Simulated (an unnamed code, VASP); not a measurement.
Sc3Mo: VASP beside the unnamed code

```
Sc Mo
1.0
     4.17221    0.00000    0.00000
     0.00000    4.17221    0.00000
     0.00000    0.00000    4.17221
Sc Mo
3 1
Direct
  0.50000 0.00000 0.50000
  0.00000 0.50000 0.50000
  0.50000 0.50000 0.00000
  0.00000 0.00000 0.00000
```

Change from the starting cell: species swapped into the PrIn3 type (Pm-3m, No. 221).

Alike in both runs: task relaxation of cell and atoms; functional PBE; k mesh 4 × 4 × 4; occupations gaussian, width 0.1 eV; no spin polarisation.

|  | VASP | unnamed code |
| --- | --- | --- |
| version | VASP 6.6.1 | unnamed code |
| potentials or method | VASP PAW PBE potentials, release 64 (Sc_sv, Mo_sv) | scalar-relativistic, plane waves, PAW |
| plane-wave cutoff (eV) | 600 | 420 |
| valence electrons in the cell | 47 | 47 |

The unnamed code gave:

```
gap on the k mesh at the Fermi level, each at its own relaxed structure (eV) : none
relaxed volume (Å³/atom)                                                     : 20.94
relaxed cell length with the largest relative difference (Å)                 : 4.376
energy change over the relaxation (meV/atom)                                 : -110
```

Estimate VASP's values.

gap on the k mesh at the Fermi level, each at its own relaxed structure (eV): none; relaxed volume (Å³/atom): 20.97; relaxed cell length with the largest relative difference (Å): 4.377; energy change over the relaxation (meV/atom): -114.

A gap of «none» marks a metal or a gap that the smearing closes.

Caveats: the k mesh is coarse (spacing up to 0.38 Å⁻¹), so the values aren't converged; the volume moved by over 15 % (VASP).

Run times:

|  | VASP | unnamed code |
| --- | --- | --- |
| wall time | not given | 5.1 s |
| run on | 1 core | 1 thread |
| processor | Intel Xeon Platinum 8488C (Sapphire Rapids) | Arm Neoverse V1 |
| launch command | `mpirun -np 1 vasp_std > vasp.out` | `dft run input.yaml --threads 1 --pin off --max-ram 2560MiB --backend cpu --events-out ev --progress --plain --runs-dir out` |

Each run was timed once on a host shared with other jobs, which can slow it. The unnamed code's time covers its whole relaxation, of 3 steps. The unnamed code was a development build.
